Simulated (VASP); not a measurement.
Output of a VASP run:

### OSZICAR
```
...
DAV:   7    -0.196244416370E+02    0.16502E+00   -0.11742E+00  3144   0.841E+00    0.299E+01
DAV:   8    -0.196101835525E+02    0.14258E-01   -0.20707E-01  3456   0.399E+00    0.669E+00
DAV:   9    -0.196050312328E+02    0.51523E-02   -0.20275E-02  2988   0.118E+00    0.870E-01
DAV:  10    -0.196050477912E+02   -0.16558E-04   -0.11797E-03  3160   0.356E-01    0.472E-01
DAV:  11    -0.196050802621E+02   -0.32471E-04   -0.12427E-04  2912   0.125E-01    0.929E-02
DAV:  12    -0.196050744544E+02    0.58077E-05   -0.15195E-05  3088   0.333E-02    0.352E-02
DAV:  13    -0.196050742538E+02    0.20065E-06   -0.16668E-06  2320   0.122E-02
   1 F= -.12676231E+02 E0= -.12676248E+02  d E =-.126762E+02
       N       E                     dE             d eps       ncg     rms          rms(c)
DAV:   1    -0.206075736687E+02   -0.10025E+01   -0.59399E+01  3004   0.734E+01    0.277E+01
DAV:   2    -0.184843599495E+02    0.21232E+01   -0.34698E+00  2900   0.187E+01    0.121E+01
DAV:   3    -0.180239103760E+02    0.46045E+00   -0.26404E+00  3648   0.124E+01    0.925E+00
DAV:   4    -0.180534714122E+02   -0.29561E-01   -0.96730E-02  3620   0.257E+00    0.617E+00
DAV:   5    -0.181230064422E+02   -0.69535E-01   -0.91011E-02  4024   0.177E+00    0.722E-01
DAV:   6    -0.181277076537E+02   -0.47012E-02   -0.54597E-03  4320   0.536E-01    0.412E-01
DAV:   7    -0.181294816768E+02   -0.17740E-02   -0.23730E-03  4308   0.377E-01    0.392E-02
DAV:   8    -0.181294794833E+02    0.21934E-05   -0.34354E-05  3272   0.516E-02    0.280E-02
DAV:   9    -0.181294829917E+02   -0.35083E-05   -0.47680E-06  2996   0.230E-02    0.449E-03
DAV:  10    -0.181294830788E+02   -0.87091E-07   -0.31239E-07  1620   0.590E-03
   2 F= -.12296635E+02 E0= -.12296675E+02  d E =0.379596E+00
       N       E                     dE             d eps       ncg     rms          rms(c)
DAV:   1    -0.206226272810E+02   -0.24931E+01   -0.30326E+01  3300   0.518E+01    0.188E+01
DAV:   2    -0.195544351266E+02    0.10682E+01   -0.34768E+00  3632   0.156E+01    0.965E+00
DAV:   3    -0.192919949878E+02    0.26244E+00   -0.19977E+00  3892   0.980E+00    0.820E+00
DAV:   4    -0.193095151827E+02   -0.17520E-01   -0.86679E-02  3192   0.240E+00    0.537E+00
DAV:   5    -0.193577169138E+02   -0.48202E-01   -0.55197E-02  3456   0.233E+00    0.837E-01
DAV:   6    -0.193603427058E+02   -0.26258E-02   -0.25970E-02  3904   0.109E+00    0.353E-01
DAV:   7    -0.193599687374E+02    0.37397E-03   -0.17955E-03  3152   0.450E-01    0.524E-02
DAV:   8    -0.193599796376E+02   -0.10900E-04   -0.91342E-05  3128   0.868E-02    0.364E-02
DAV:   9    -0.193599820156E+02   -0.23780E-05   -0.13841E-05  2768   0.415E-02    0.166E-02
DAV:  10    -0.193599819980E+02    0.17616E-07   -0.18755E-06  2532   0.155E-02
   3 F= -.12730418E+02 E0= -.12730427E+02  d E =-.541873E-01
       N       E                     dE             d eps       ncg     rms          rms(c)
DAV:   1    -0.193470813670E+02    0.12901E-01   -0.80251E-03  3344   0.830E-01    0.284E-01
DAV:   2    -0.193467777160E+02    0.30365E-03   -0.61316E-04  3180   0.231E-01    0.131E-01
DAV:   3    -0.193467174908E+02    0.60225E-04   -0.46235E-04  3776   0.148E-01    0.116E-01
DAV:   4    -0.193467218521E+02   -0.43613E-05   -0.15278E-05  3204   0.327E-02    0.785E-02
DAV:   5    -0.193467341032E+02   -0.12251E-04   -0.15723E-05  3920   0.279E-02    0.818E-03
DAV:   6    -0.193467345579E+02   -0.45472E-06   -0.11543E-06  1508   0.984E-03
   4 F= -.12730549E+02 E0= -.12730557E+02  d E =-.543182E-01
```

File OUTCAR:
```
------------------------ aborting loop because EDIFF is reached ----------------------------------------
  FORCE on cell =-STRESS in cart. coord.  units (eV):
  Direction    XX          YY          ZZ          XY          YZ          ZX
  --------------------------------------------------------------------------------------
  Total        6.6051597      6.6051597      6.6051597      0.0000000     -0.0000000     -0.0000000
  in kB      449.2500676    449.2500676    449.2500676      0.0000000     -0.0000000     -0.0000000
  external PRESSURE =      -0.7499324 kB  Pullay stress =     450.0000000 kB
  volume of cell :       23.56
      direct lattice vectors                 reciprocal lattice vectors
     0.000000000  2.275229724  2.275229724    -0.219758029  0.219758029  0.219758029
     2.275229724 -0.000000000  2.275229724     0.219758029 -0.219758029  0.219758029
     2.275229724  2.275229724  0.000000000     0.219758029  0.219758029 -0.219758029
 POSITION                                       TOTAL-FORCE (eV/Angst)
 -----------------------------------------------------------------------------------
      2.27523      4.55046      2.27523         0.000000     -0.000000     -0.000000
      2.27523      2.27523      2.27523        -0.000000      0.000000      0.000000
 -----------------------------------------------------------------------------------
    total drift:                                0.000000      0.000000      0.000000
  FREE ENERGIE OF THE ION-ELECTRON SYSTEM (eV)
  ---------------------------------------------------
  free  energy   TOTEN  =       -19.3467345579 eV

  energy  without entropy=      -19.3467575584  energy(sigma->0) =      -19.34674222
  enthalpy is  TOTEN    =       -12.7305488728 eV   P V=        6.6161856850

 reached required accuracy - stopping structural energy minimisation
```
(Selected blocks of OUTCAR.)

File POSCAR:
```
YN
1
    0.0000000000     2.3105193544     2.3105193544
    2.3105193544     0.0000000000     2.3105193544
    2.3105193544     2.3105193544     0.0000000000
Y N
1 1
Direct
  0.0000000000   0.0000000000   0.0000000000
  0.5000000000   0.5000000000   0.5000000000
```

Write an INCAR and KPOINTS that could have produced this output.

Several could match; the one computed here: the input of the run itself, LDA (Ceperley-Alder, Perdew-Zunger), plane waves, VASP's LDA PAW potentials (set 64).

KPOINTS:
```
Automatic mesh
0
Gamma
14 14 14
0 0 0
```

**INCAR**
```
! general
SYSTEM =YN
PREC   =Accurate
ENCUT  =620
LREAL  =.FALSE.
LASPH  =.TRUE.

! electronic loop
EDIFF  =1E-6   ! SCF stop (eV)
NELM   =100   ! most electronic steps
ALGO   =Normal
LMAXMIX=4

! smearing
ISMEAR =1   ! Methfessel-Paxton
SIGMA  =0.1   ! width (eV)

! ions
IBRION =2   ! conjugate gradients
NSW    =40   ! most ionic steps
ISIF   =3   ! ions, shape and volume
EDIFFG =-0.02   ! ionic stop
PSTRESS=450

! output
LWAVE  =.FALSE.
LCHARG =.FALSE.
```

POTCAR, in this order: Y_sv N (LDA.64 set). Program: vasp_std.

Energy and stress use the plane-wave basis of the starting cell.

The compound is YN in the rock salt structure. This run relaxes it under an external pressure of 45 GPa. Symmetry was kept, so distortions that lower it aren't found.
